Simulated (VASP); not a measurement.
These are LDA (Ceperley-Alder, Perdew-Zunger), VASP's LDA PAW potentials (set 64) (plane waves; VASP) values and carry that method's errors.

Input for VASP

File POSCAR:
```
CrPdO2
1
    1.4393120498     0.8309868617     5.9416551355
   -1.4393120498     0.8309868617     5.9416551355
    0.0000000000    -1.6619746884     5.9416551337
Cr Pd O
1 1 2
Direct
  0.5000000000   0.5000000000   0.5000000000
  0.0000000000   0.0000000000   0.0000000000
  0.8888282819   0.8888282819   0.8888282819
  0.1111717181   0.1111717181   0.1111717181
```

INCAR:
```
SYSTEM = CrPdO2
PREC = Accurate
ENCUT = 520
EDIFF = 1E-6
NELM = 100
ALGO = Normal
LREAL = .FALSE.
LASPH = .TRUE.
ISMEAR = 1
SIGMA = 0.1
LMAXMIX = 4
ISPIN = 2
LORBIT = 10
LWAVE = .FALSE.
LCHARG = .FALSE.
IBRION = 2
ISIF = 3
NSW = 60
EDIFFG = -0.02
```

File KPOINTS:
```
Automatic mesh
0
Gamma
11 11 11
0 0 0
```

POTCAR, in this order: Cr_pv Pd O (LDA.64 set). Program: vasp_std. The INCAR's line for the spin-polarised start is left out here.

The run wrote:

OUTCAR:
```
 ion  position               nearest neighbor table
   1  0.500  0.500  0.500-   4 1.93   3 1.93   4 1.93   4 1.93   3 1.93   3 1.93
   2  0.000  0.000  0.000-   3 1.98   4 1.98
   3  0.889  0.889  0.889-   1 1.93   1 1.93   1 1.93   2 1.98
   4  0.111  0.111  0.111-   1 1.93   1 1.93   1 1.93   2 1.98
  LATTYP: Found a trigonal (rhomboedric) cell.
 ALAT       =     6.1697183153
 COS(alpha) =     0.8911548091
 Subroutine PRICEL returns:
 Original cell was already a primitive cell.
 Subroutine GETGRP returns: Found 12 space group operations
The static configuration has the point symmetry D_3d.
The dynamic configuration has the point symmetry D_3d.
The overall configuration has the point symmetry D_3d.
 Subroutine INISYM returns: Found 12 space group operations
 Subroutine IBZKPT returns following result:
 Found    146 irreducible k-points:

 Following reciprocal coordinates:
            Coordinates               Weight
  0.000000  0.000000  0.000000      1.000000
  0.090909  0.000000 -0.000000      6.000000
  0.181818  0.000000 -0.000000      6.000000
  0.272727  0.000000  0.000000      6.000000
  0.363636  0.000000 -0.000000      6.000000
  0.454545  0.000000  0.000000      6.000000
  0.090909  0.090909 -0.000000      6.000000
  0.181818  0.090909  0.000000     12.000000
  0.272727  0.090909 -0.000000     12.000000
  0.363636  0.090909 -0.000000     12.000000
  0.454545  0.090909  0.000000     12.000000
 -0.454545  0.090909 -0.000000     12.000000
 -0.363636  0.090909 -0.000000     12.000000
 -0.272727  0.090909 -0.000000     12.000000
 -0.181818  0.090909  0.000000     12.000000
 -0.090909  0.090909  0.000000      6.000000
  0.181818  0.181818  0.000000      6.000000
  0.272727  0.181818  0.000000     12.000000
  0.363636  0.181818  0.000000     12.000000
  0.454545  0.181818 -0.000000     12.000000
 -0.454545  0.181818 -0.000000     12.000000
 -0.363636  0.181818  0.000000     12.000000
 -0.272727  0.181818 -0.000000     12.000000
 -0.181818  0.181818  0.000000      6.000000
  0.272727  0.272727  0.000000      6.000000
  0.363636  0.272727  0.000000     12.000000
  0.454545  0.272727  0.000000     12.000000
 -0.454545  0.272727 -0.000000     12.000000
 -0.363636  0.272727  0.000000     12.000000
 -0.272727  0.272727  0.000000      6.000000
  0.363636  0.363636 -0.000000      6.000000
  0.454545  0.363636  0.000000     12.000000
 -0.454545  0.363636 -0.000000     12.000000
 -0.363636  0.363636  0.000000      6.000000
  0.454545  0.454545  0.000000      6.000000
 -0.454545  0.454545  0.000000      6.000000
  0.090909  0.090909  0.090909      2.000000
  0.181818  0.090909  0.090909      6.000000
  0.272727  0.090909  0.090909      6.000000
  0.363636  0.090909  0.090909      6.000000
   k-points           NKPTS =    146   k-points in BZ     NKDIM =    146   number of bands    NBANDS=     22
   number of dos      NEDOS =    301   number of ions     NIONS =      4
   total plane-waves  NPLWV = 110592
   dimension x,y,z NGX =    48 NGY =   48 NGZ =   48
   dimension x,y,z NGXF=    96 NGYF=   96 NGZF=   96
   ions per type =               1   1   2
   PREC   = accura    normal or accurate (medium, high low for compatibility)
   ISTART =      0    job   : 0-new  1-cont  2-samecut
   ICHARG =      2    charge: 1-file 2-atom 10-const
   ISPIN  =      2    spin polarized calculation?
   LNONCOLLINEAR =      F non collinear calculations
   LSORBIT =      F    spin-orbit coupling
   INIWAV =      1    electr: 0-lowe 1-rand  2-diag
   ENCUT  =  520.0 eV  38.22 Ry    6.18 a.u.  11.47 11.47 11.47*2*pi/ulx,y,z
   NELM   =    100;   NELMIN=  2; NELMDL= -5     # of ELM steps
...
```

File OSZICAR:
```
       N       E                     dE             d eps       ncg     rms          rms(c)
DAV:   1     0.341223596725E+03    0.34122E+03   -0.18522E+04 12864   0.164E+03
DAV:   2    -0.152071984047E+02   -0.35643E+03   -0.33761E+03 14552   0.449E+02
DAV:   3    -0.392246451790E+02   -0.24017E+02   -0.23626E+02 13622   0.127E+02
DAV:   4    -0.396486593668E+02   -0.42401E+00   -0.42318E+00 15062   0.171E+01
DAV:   5    -0.396595312145E+02   -0.10872E-01   -0.10871E-01 16142   0.258E+00    0.285E+01
DAV:   6    -0.538176608412E+02   -0.14158E+02   -0.66032E+01 16408   0.856E+01    0.588E+01
DAV:   7    -0.345109072606E+02    0.19307E+02   -0.55556E+01 14810   0.906E+01    0.138E+01
DAV:   8    -0.338133147972E+02    0.69759E+00   -0.51792E+00 13716   0.229E+01    0.660E+00
DAV:   9    -0.338445537582E+02   -0.31239E-01   -0.81091E-01 14210   0.871E+00    0.415E+00
DAV:  10    -0.338626844659E+02   -0.18131E-01   -0.60983E-02 15642   0.263E+00    0.237E+00
DAV:  11    -0.338477619563E+02    0.14923E-01   -0.52369E-02 16998   0.231E+00    0.137E+00
DAV:  12    -0.338499380614E+02   -0.21761E-02   -0.48344E-03 14840   0.607E-01    0.629E-01
DAV:  13    -0.338510923861E+02   -0.11543E-02   -0.91397E-04 17604   0.307E-01    0.180E-01
DAV:  14    -0.338511974221E+02   -0.10504E-03   -0.25428E-04 16050   0.139E-01    0.704E-02
DAV:  15    -0.338512024278E+02   -0.50057E-05   -0.12959E-05 15150   0.304E-02    0.348E-02
DAV:  16    -0.338512009955E+02    0.14323E-05   -0.63398E-06 14384   0.253E-02    0.111E-02
DAV:  17    -0.338512011170E+02   -0.12150E-06   -0.48641E-07  7366   0.637E-03
   1 F= -.33851201E+02 E0= -.33850969E+02  d E =-.338512E+02  mag=     2.7957
```

**OUTCAR**
```
------------------------ aborting loop because EDIFF is reached ----------------------------------------
  FORCE on cell =-STRESS in cart. coord.  units (eV):
  Direction    XX          YY          ZZ          XY          YZ          ZX
  --------------------------------------------------------------------------------------
  Total       -0.0145167     -0.0145167      0.0675144      0.0000000     -0.0000000     -0.0000000
  in kB       -0.5454697     -0.5454696      2.5368729      0.0000000     -0.0000001     -0.0000000
  external PRESSURE =       0.4819779 kB  Pullay stress =       0.0000000 kB
  volume of cell :       42.64
      direct lattice vectors                 reciprocal lattice vectors
     1.439312050  0.830986862  5.941655135     0.347388185  0.200564666  0.056101102
    -1.439312050  0.830986862  5.941655135    -0.347388185  0.200564666  0.056101102
     0.000000000 -1.661974688  5.941655134     0.000000000 -0.401129332  0.056101069
  FREE ENERGIE OF THE ION-ELECTRON SYSTEM (eV)
  ---------------------------------------------------
  free  energy   TOTEN  =       -33.8512011170 eV

  energy  without entropy=      -33.8505056253  energy(sigma->0) =      -33.85096929

 total charge

# of ion       s       p       d       tot
------------------------------------------
    1        0.324   6.418   4.221  10.963
    2        0.468   0.470   8.487   9.425
    3        1.546   3.493   0.000   5.039
    4        1.546   3.493   0.000   5.039
--------------------------------------------------
tot          3.884  13.875  12.708  30.467

 magnetization (x)

# of ion       s       p       d       tot
------------------------------------------
    1        0.028   0.021   2.532   2.581
    2        0.014   0.008   0.043   0.066
    3       -0.000   0.014   0.000   0.014
    4       -0.000   0.014   0.000   0.014
--------------------------------------------------
tot          0.042   0.058   2.576   2.676

 reached required accuracy - stopping structural energy minimisation
```
(Selected blocks of OUTCAR.)

File OUTCAR:
```
 val. band max:        7.8396203078   @ k =  -0.1818   0.1818   0.0909

 cond. band min:       7.8479421977   @ k =  -0.3636   0.4545   0.3636


 Fermi energy:         7.8439654196

 spin component 1

 k-point     1 :       0.0000    0.0000    0.0000
  band No.  band energies     occupation
      1     -36.2925      1.00000
      2     -36.1874      1.00000
      3     -36.1874      1.00000
      4     -12.9428      1.00000
      5     -11.0936      1.00000
      6      -1.1250      1.00000
      7       1.3065      1.00000
      8       1.3065      1.00000
      9       2.8049      1.00000
     10       3.4362      1.00000
     11       4.6705      1.00000
     12       4.6705      1.00000
     13       5.4093      1.00000
     14       5.4093      1.00000
     15       6.2229      1.00000
     16       6.2229      1.00000
     17       6.7220      1.00000
     18       6.7220      1.00000
     19       7.1778      1.00000
     20      10.8839      0.00000
     21      10.8886      0.00000
     22      10.8886      0.00000

 k-point     2 :       0.0909    0.0000   -0.0000
  band No.  band energies     occupation
      1     -36.2883      1.00000
      2     -36.2103      1.00000
      3     -36.1923      1.00000
      4     -12.8405      1.00000
      5     -11.1096      1.00000
      6      -1.0073      1.00000
      7       1.0714      1.00000
      8       1.3720      1.00000
      9       2.9228      1.00000
     10       3.6680      1.00000
     11       4.2578      1.00000
     12       4.4114      1.00000
     13       5.3407      1.00000
     14       5.5632      1.00000
     15       6.1016      1.00000
     16       6.2240      1.00000
     17       6.8154      1.00000
     18       6.9422      1.00000
     19       7.2149      1.00000
     20      10.6543      0.00000
     21      10.8268      0.00000
     22      11.0199      0.00000

 k-point     3 :       0.1818    0.0000   -0.0000
...
```

The run has a spin-polarised start. With one Cr per cell the order is ferromagnetic. Antiferromagnetic orders need a larger cell and can't appear here, though real PdCrO2 orders antiferromagnetically at low temperature.

The structure comes from a computed database's CrPdO2 entry (R-3m); how it stands against other phases isn't given here. It was relaxed first, which changed the volume by -6 %. The start is the result of an earlier pass.
